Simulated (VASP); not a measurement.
**Na₃Sb in VASP 6.6.1, single-point calculation**

INCAR

```
MAGMOM = 0.5 -0.5 0.5 -0.5
SIGMA = 0.01
EDIFF = 1E-7
NSW = 0
ISMEAR = 0
ISIF = 2
IBRION = -1
NELM = 120
LASPH = .TRUE.
LCHARG = .FALSE.
NBANDS = 21
LREAL = .FALSE.
PREC = Accurate
ISPIN = 2
ENCUT = 520
GGA = CA
LWAVE = .FALSE.
```

KPOINTS

```
KPOINTS created by Atomic Simulation Environment
0
Gamma
6 6 6
0 0 0
```

POSCAR

```
Na Sb
 1.0000000000000000
     0.0000000000000000    3.7308466765345996    3.7308466765345996
     3.7308466765345996   -0.0000000000000000    3.7308466765345996
     3.7308466765345996    3.7308466765345996   -0.0000000000000000
 Na  Sb
   3   1
Cartesian
  1.8654233382673002  1.8654233382673002  1.8654233382673002
  5.5962700148018998  5.5962700148018989  5.5962700148018989
  3.7308466765346004  3.7308466765346004  3.7308466765346004
 -0.0000000000000000  0.0000000000000000 -0.0000000000000000
```

The recommended LDA PAW datasets give the neutral cell 26 valence electrons.

Command

```
mpirun -np 1 vasp_std
```

OSZICAR

```
N       E                     dE             d eps       ncg     rms          rms(c)
DAV:   1     0.207157676490E+03    0.20716E+03   -0.13219E+04  1352   0.123E+03
DAV:   2     0.134439014091E+01   -0.20581E+03   -0.20173E+03  1409   0.345E+02
DAV:   3    -0.108903859091E+02   -0.12235E+02   -0.12160E+02  1580   0.966E+01
DAV:   4    -0.111439328703E+02   -0.25355E+00   -0.25344E+00  1509   0.136E+01
DAV:   5    -0.111515305159E+02   -0.75976E-02   -0.75975E-02  1710   0.241E+00    0.659E+00
DAV:   6    -0.109658718377E+02    0.18566E+00   -0.83111E-01  1504   0.801E+00    0.263E+00
DAV:   7    -0.109589873623E+02    0.68845E-02   -0.22159E-01  1549   0.428E+00    0.135E+00
DAV:   8    -0.109491730790E+02    0.98143E-02   -0.45143E-02  1601   0.162E+00    0.526E-01
DAV:   9    -0.109455510112E+02    0.36221E-02   -0.47503E-03  1437   0.555E-01    0.224E-01
DAV:  10    -0.109462690336E+02   -0.71802E-03   -0.11178E-03  1580   0.292E-01    0.427E-02
DAV:  11    -0.109462761202E+02   -0.70866E-05   -0.63529E-05  1608   0.982E-02    0.267E-02
DAV:  12    -0.109462769188E+02   -0.79860E-06   -0.90188E-06  1497   0.406E-02    0.146E-02
DAV:  13    -0.109462770384E+02   -0.11957E-06   -0.30505E-06  1596   0.209E-02    0.353E-03
DAV:  14    -0.109462770078E+02    0.30561E-07   -0.42064E-07  1587   0.835E-03
   1 F= -.10946277E+02 E0= -.10946277E+02  d E =-.706797E-16  mag=     0.0000
```

It converged. Results: pressure -1.4 GPa; magnetic moment of the cell 0.00 μB.

On sound settings LDA gives a gap of 0.37 eV on its mesh and a pressure of -1.4 GPa for the intended cell.

The run took about 70 s on one core of a shared host (Intel Xeon Platinum 8488C) and held 0.23 GiB at most.
